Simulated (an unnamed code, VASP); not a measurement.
# Cross-check of GeCl2 between VASP and the unnamed code, part 2 of 2

One calculation is typed for both programs; each brings its own data sets. How far apart do they land? The cell is generated by rule, not measured, and may not be a known phase. The cell is taken from a series of runs on this material, whose earlier steps may have relaxed, scaled, displaced or heated it; both programs get it as it stands.

VASP 6.6.1 and the unnamed code.

So far. Step 2 (unnamed code: single point, PBEsol, pair 1): The run ends at a pressure of 0.00 GPa, with forces up to 9.2e-4 eV/Å. Step 3 (VASP: single point, PBEsol, pair 1): The run ends at a pressure of -0.06 GPa, with forces up to 0.0070 eV/Å.

## (5) VASP: single point, PBEsol, pair 2

Level of this step: PBEsol; plane waves and PAW (Ge_d, Cl); invented cell (VASP).

A single point takes one fixed geometry, so differences don't come from the geometry; what else differs is listed under the comparison.

INCAR

```
SYSTEM = GeCl2
PREC = Accurate
ENCUT = 500
EDIFF = 1E-06
NELM = 120
ISMEAR = 0
SIGMA = 0.02
LREAL = .FALSE.
ALGO = Normal
GGA = PS
NBANDS = 52
LORBIT = 11
LWAVE = .FALSE.
LCHARG = .FALSE.
ISIF = 2
LASPH = .TRUE.
GGA_COMPAT = .FALSE.
EFERMI = MIDGAP
KPAR = 2
```

POSCAR

```
GeCl2
1.0
   -3.8520090793      0.0000000000      0.0000000000
    0.0000000000      0.0000000000     -6.2937305710
   -1.9260045396    -10.0078131548      0.0000000000
Ge Cl
3 6
Direct
    0.6580668114      0.0000000000      0.6666666667
    0.3333332045      0.0000000000      0.3333333334
    0.0085995975      0.0000000000      0.0000000000
    0.7766500300      0.7668500786      0.4444444445
    0.4351876765      0.7668500786      0.1111111111
    0.1214950519      0.7668500786      0.7777777778
    0.2314787324      0.2331499214      0.5555555556
    0.8900163790      0.2331499214      0.2222222223
    0.5451713570      0.2331499214      0.8888888889
```

KPOINTS

```
Automatic mesh
0
Gamma
6 4 6
0 0 0
```

The projector-augmented-wave data sets are Ge_d and Cl (PBE family, release 64).

Command:

```console
mpirun -np 2 vasp_std
```

Numbers of over 12 decimals in the logs are rounded to 6 here.

The log of the run:

```text
[banner, memory and clock lines left out]
running    2 mpi-ranks, on    1 nodes
[...]
[... a notice as in an earlier step ...]

 LDA part: xc-table for (Slater+PW92), standard interpolation
 POSCAR, INCAR and KPOINTS ok, starting setup
[...]
entering main loop
       N       E                     dE             d eps       ncg     rms          rms(c)
DAV:   1     0.101982000554E+04    0.10198E+04   -0.36793E+04 10556   0.275E+03
DAV:   2     0.181136953674E+03   -0.83868E+03   -0.80286E+03  8336   0.852E+02
DAV:   3    -0.173060535213E+02   -0.19844E+03   -0.19323E+03  9400   0.217E+02
DAV:   4    -0.337777033514E+02   -0.16472E+02   -0.16256E+02  9304   0.750E+01
[...]
DAV:  11    -0.335354728152E+02   -0.11565E-03   -0.14546E-04 10628   0.882E-02    0.154E-02
DAV:  12    -0.335354838618E+02   -0.11047E-04   -0.15972E-05  9280   0.403E-02    0.666E-03
DAV:  13    -0.335354848170E+02   -0.95511E-06   -0.21727E-06  6696   0.200E-02
   1 F= -.33535485E+02 E0= -.33535485E+02  d E =0.000000E+00
```

From OUTCAR (step 5):

```text
  Total        0.0220012     -0.0476504     -0.0400474     -0.0003404     -0.0034086     -0.0002616
  in kB        0.1452856     -0.3146606     -0.2644543     -0.0022478     -0.0225087     -0.0017273
  external PRESSURE =      -0.1446098 kB  Pullay stress =       0.0000000 kB

 POSITION                                       TOTAL-FORCE (eV/Angst)
 -----------------------------------------------------------------------------------
     -3.81888     -6.67188      0.00000         0.009219      0.001423      0.000680
     -1.92600     -3.33594      0.00000         0.000000      0.000000      0.000000
     -0.03313      0.00000      0.00000        -0.009219     -0.001423     -0.000680
     -3.84766     -4.44792     -4.82635         0.000769      0.001282      0.007395
     -1.89035     -1.11198     -4.82635         0.005023     -0.004016      0.010834
     -1.96600     -7.78385     -4.82635        -0.005847      0.001852      0.014337
     -1.96166     -5.55990     -1.46738        -0.005023      0.004016     -0.010834
     -3.85635     -2.22396     -1.46738        -0.000769     -0.001282     -0.007395
     -3.81201     -8.89583     -1.46738         0.005847     -0.001852     -0.014337
 -----------------------------------------------------------------------------------
    total drift:                               -0.000199      0.000039      0.000000

  FREE ENERGIE OF THE ION-ELECTRON SYSTEM (eV)
  ---------------------------------------------------
  free  energy   TOTEN  =       -33.5354848170 eV

  energy  without entropy=      -33.5354848170  energy(sigma->0) =      -33.53548482

[... 1 part as in an earlier step ...]

[... 2 further parts left out ...]
[key lines of the parts left out:]
E-fermi :   2.1985
```

The run ends at a pressure of -0.01 GPa, with forces up to 0.016 eV/Å.

## (6) the unnamed code: single point, PBEsol, pair 2

The same cell, functional, mesh and smearing now go to the unnamed code, which takes its cutoff from its data sets.

The cell is taken from a series of runs on this material, whose earlier steps may have relaxed, scaled, displaced or heated it; both programs get it as it stands.

input.yaml

```yaml
crystal:
  lattice:
    - [-3.8520090793, 0.0, 0.0]
    - [0.0, 0.0, -6.293730571]
    - [-1.9260045396, -10.0078131548, 0.0]
  atoms:
    - { symbol: Ge, position: [0.6580668114, 1.0, 0.6666666667] }
    - { symbol: Ge, position: [0.3333332791, 1.0, 0.3333333333] }
    - { symbol: Ge, position: [0.0085995975, 1.0, 1.0] }
    - { symbol: Cl, position: [0.7766502207, 0.7668500786, 0.4444444444] }
    - { symbol: Cl, position: [0.4351877691, 0.7668500786, 0.1111111111] }
    - { symbol: Cl, position: [0.1214953026, 0.7668500786, 0.7777777778] }
    - { symbol: Cl, position: [0.231478825, 0.2331499214, 0.5555555556] }
    - { symbol: Cl, position: [0.8900165697, 0.2331499214, 0.2222222222] }
    - { symbol: Cl, position: [0.5451716077, 0.2331499214, 0.8888888889] }
kpoints:
  mp_grid: { grid: [6, 4, 6] }
hamiltonian:
  xc: pbesol
scf:
  occupations: { method: gaussian, width: 0.02 }
output:
  forces: true
  stress: true
  eigenvalues: true
```

Command:

```console
dft run input.yaml --threads 4 --pin off --max-ram 7168MiB --backend cpu --events-out ev --progress --plain --runs-dir out
```

The log of the run:

```text
[...]
Crystal: 9 atoms, lattice volume = 242.624 Å³
Basis set: ecut = 420 eV, 4723 PW (Γ), exchange–correlation on 54×90×144 points (8 copies of the dense FFT grid, shifted against one another)
Bands: 51, of which v1, the nominal top of the filled ones, is band 42 counted from 1 (41 counted from 0)
Symmetry: 2 space group operations
[...]
k-points: 76 of 144
[...]
k-point 0: bands = [... 38 lower, 1.1072, 1.7131, 2.3878, 2.3897, 5.2619, 6.0604, 6.0739, 6.7162, ... 4 higher]
  k-point 1: bands = [... 38 lower, 1.1036, 1.8875, 2.2672, 2.4983, 5.3688, 6.0027, 6.1169, 6.6453, ... 4 higher]
  k-point 2: bands = [... 38 lower, 1.0922, 2.1795, 2.1925, 2.5307, 5.6323, 5.9497, 6.1419, 6.5139, ... 4 higher]
  k-point 75: bands = [... 38 lower, 0.8923, 2.0446, 2.4910, 2.5268, 6.3019, 6.6729, 6.7676, 7.2388, ... 4 higher]
[key lines of the parts left out:]
SCF converged after 7 iterations
Free energy (F): -19132.108060 eV
Fermi energy:    3.948350 eV
P = ⅓ Tr σ = 0.0432 GPa (0.432 kbar)
```

The job ended after 13 s (4 threads of Arm Neoverse V1, shared host; peak memory 1 GiB).

The run ends at a pressure of 0.04 GPa, with forces up to 0.011 eV/Å.

## (7) Comparison

Compared:

```
              quantity  unnamed  VASP  difference
        pressure (GPa)    0.04  -0.01       +0.06
gap on the k mesh (eV)   2.357  2.358      -0.001
```

The largest component of a force difference here is 6 meV/Å. A gap on the mesh is an upper bound, since the band edges may lie between its points.

## (8) VASP: single point, PBEsol, pair 3

With cell and atoms fixed, the geometry can't cause a difference; cores, projectors, grids and the points listed under the comparison can.

INCAR is that of step 5.

POSCAR

```
GeCl2
1.0
   -3.8520090793      0.0000000000      0.0000000000
    0.0000000000      0.0000000000     -6.2937305710
   -1.9260045396    -10.0078131548      0.0000000000
Ge Cl
3 6
Direct
    0.6193674625      0.0000000000      0.6666666667
    0.3333326244      0.0000000000      0.3333333334
    0.0472977864      0.0000000000      0.0000000000
    0.7715751646      0.7668500786      0.4444444445
    0.3935322207      0.7668500786      0.1111111111
    0.1682227854      0.7668500786      0.7777777778
    0.2731330282      0.2331499214      0.5555555556
    0.8950900843      0.2331499214      0.2222222223
    0.4984424634      0.2331499214      0.8888888889
```

KPOINTS is that of step 5.

Command:

```console
mpirun -np 2 vasp_std
```

The log of the run:

```text
[... set-up lines as in an earlier step ...]
 entering main loop
       N       E                     dE             d eps       ncg     rms          rms(c)
DAV:   1     0.102296284166E+04    0.10230E+04   -0.36286E+04 10524   0.282E+03
DAV:   2     0.180213490739E+03   -0.84275E+03   -0.80699E+03  8352   0.840E+02
DAV:   3    -0.174946184621E+02   -0.19771E+03   -0.19282E+03  9384   0.217E+02
DAV:   4    -0.336520364154E+02   -0.16157E+02   -0.15947E+02  9296   0.747E+01
[...]
DAV:  12    -0.334620539215E+02   -0.22395E-04   -0.16162E-05  8588   0.183E-02    0.627E-03
DAV:  13    -0.334620558805E+02   -0.19590E-05   -0.21540E-06  6732   0.907E-03    0.216E-03
DAV:  14    -0.334620560336E+02   -0.15313E-06   -0.41941E-07  4860   0.383E-03
   1 F= -.33462056E+02 E0= -.33462056E+02  d E =0.000000E+00
```

From OUTCAR (step 8):

```text
  Total        2.7570987      1.1809356      1.4497621     -0.0365606     -0.3668503     -0.0375498
  in kB       18.2065754      7.7983399      9.5735427     -0.2414286     -2.4225058     -0.2479612
  external PRESSURE =      11.8594860 kB  Pullay stress =       0.0000000 kB

 POSITION                                       TOTAL-FORCE (eV/Angst)
 -----------------------------------------------------------------------------------
     -3.66981     -6.67188      0.00000        -0.451441      0.023876      0.007943
     -1.92600     -3.33594      0.00000        -0.000000     -0.000000      0.000000
     -0.18219      0.00000      0.00000         0.451441     -0.023876     -0.007943
     -3.82812     -4.44792     -4.82635        -0.002678      0.043589      0.029624
     -1.72989     -1.11198     -4.82635        -0.211638     -0.154641      0.187552
     -2.14600     -7.78385     -4.82635         0.197387     -0.004040      0.294455
     -2.12211     -5.55990     -1.46738         0.211638      0.154641     -0.187552
     -3.87590     -2.22396     -1.46738         0.002678     -0.043589     -0.029624
     -3.63201     -8.89583     -1.46738        -0.197387      0.004040     -0.294455
 -----------------------------------------------------------------------------------
    total drift:                               -0.000365      0.000066      0.000001

  FREE ENERGIE OF THE ION-ELECTRON SYSTEM (eV)
  ---------------------------------------------------
  free  energy   TOTEN  =       -33.4620560336 eV

  energy  without entropy=      -33.4620560336  energy(sigma->0) =      -33.46205603

[... 2 parts as in an earlier step ...]

[... 1 further part left out ...]
[key lines of the parts left out:]
E-fermi :   2.3207
```

The run ends at a pressure of 1.19 GPa, with forces up to 0.45 eV/Å.

## (9) the unnamed code: single point, PBEsol, pair 3

The same cell, functional, mesh and smearing now go to the unnamed code, which takes its cutoff from its data sets.

The cell is taken from a series of runs on this material, whose earlier steps may have relaxed, scaled, displaced or heated it; both programs get it as it stands.

input.yaml

```yaml
crystal:
  lattice:
    - [-3.8520090793, 0.0, 0.0]
    - [0.0, 0.0, -6.293730571]
    - [-1.9260045396, -10.0078131548, 0.0]
  atoms:
    - { symbol: Ge, position: [0.6193674625, 1.0, 0.6666666667] }
    - { symbol: Ge, position: [0.3333330353, 1.0, 0.3333333333] }
    - { symbol: Ge, position: [0.0472977864, 1.0, 1.0] }
    - { symbol: Cl, position: [0.7715762138, 0.7668500786, 0.4444444444] }
    - { symbol: Cl, position: [0.3935327301, 0.7668500786, 0.1111111111] }
    - { symbol: Cl, position: [0.1682241644, 0.7668500786, 0.7777777778] }
    - { symbol: Cl, position: [0.2731335376, 0.2331499214, 0.5555555556] }
    - { symbol: Cl, position: [0.8950911335, 0.2331499214, 0.2222222222] }
    - { symbol: Cl, position: [0.4984438424, 0.2331499214, 0.8888888889] }
kpoints:
  mp_grid: { grid: [6, 4, 6] }
hamiltonian:
  xc: pbesol
scf:
  occupations: { method: gaussian, width: 0.02 }
output:
  forces: true
  stress: true
  eigenvalues: true
```

Command:

```console
dft run input.yaml --threads 4 --pin off --max-ram 7168MiB --backend cpu --events-out ev --progress --plain --runs-dir out
```

The log of the run:

```text
[...]
k-point 0: bands = [... 38 lower, 1.1613, 1.7239, 2.3905, 2.4821, 5.3892, 6.1315, 6.5187, 6.8500, ... 4 higher]
  k-point 1: bands = [... 38 lower, 1.1516, 1.8942, 2.3190, 2.5378, 5.4957, 6.1304, 6.5081, 6.8154, ... 4 higher]
  k-point 2: bands = [... 38 lower, 1.1383, 2.1733, 2.2589, 2.5509, 5.7471, 6.1681, 6.4949, 6.6728, ... 4 higher]
  k-point 75: bands = [... 38 lower, 0.8678, 2.0650, 2.5528, 2.6848, 6.2582, 6.5492, 6.9672, 7.2475, ... 4 higher]
[key lines of the parts left out:]
SCF converged after 8 iterations
Free energy (F): -19132.035443 eV
Fermi energy:    4.067562 eV
P = ⅓ Tr σ = 1.2404 GPa (12.404 kbar)
```

Elapsed: 15 s, on 4 threads of Arm Neoverse V1, shared host; peak memory 1 GiB.

The run ends at a pressure of 1.24 GPa, with forces up to 0.45 eV/Å.

## (10) Differences

Both answers:

| quantity | unnamed code | VASP | difference |
| --- | --- | --- | --- |
| pressure (GPa) | 1.24 | 1.19 | +0.05 |
| gap on the k mesh (eV) | 2.393 | 2.393 | 0.000 |

Forces (eV/Å; atoms numbered as in POSCAR):

```csv
atom,"unnamed code x, y, z","VASP x, y, z"
Ge1,"-0.449, 0.023, 0.007","-0.451, 0.024, 0.008"
Ge2,"0.000, 0.000, 0.000","0.000, 0.000, 0.000"
Ge3,"0.449, -0.023, -0.007","0.451, -0.024, -0.008"
Cl4,"-0.003, 0.043, 0.023","-0.003, 0.044, 0.030"
Cl5,"-0.210, -0.155, 0.181","-0.212, -0.155, 0.188"
Cl6,"0.196, -0.006, 0.288","0.197, -0.004, 0.294"
Cl7,"0.210, 0.155, -0.181","0.212, 0.155, -0.188"
Cl8,"0.003, -0.043, -0.023","0.003, -0.044, -0.030"
Cl9,"-0.196, 0.006, -0.288","-0.197, 0.004, -0.294"
```

The forces differ by 3.2 meV/Å r.m.s., which is 1.8 % of the r.m.s. force of 0.180 eV/Å (both taken over all components). A gap on the mesh is an upper bound, since the band edges may lie between its points.

## (11) Outcome

```
difference in gap on the k mesh (single point, PBEsol, pair 1) : -0.0015 eV
difference in gap on the k mesh (single point, PBEsol, pair 2) : -0.0012 eV
r.m.s. force difference (single point, PBEsol, pair 3)         : 3.2 meV/Å
```

In words: The r.m.s. force difference is 3.2 meV/Å (single point, PBEsol, pair 3), within the 12 meV/Å picked in this series as the mark of a large difference. 2 further pairs of this series are not shown here. Such differences can come from data sets, numerical settings and the points named under the comparisons, not from the functional's error against experiment.

[Lines on the potential files, build, host, timing and source positions are cut from VASP's logs without a mark.]

[Logs are printed without paths, hosts, clocks, repeated set-up lines and the standing remarks that a program may print on its own settings, such as how far it seeks lower states.]

[Hosts, paths, dates, database ids (printed as entryN), source tags and the programs' standing remarks are cut or masked in the printed files.]

[VASP runs that did not converge can be left out without a line of their own.]
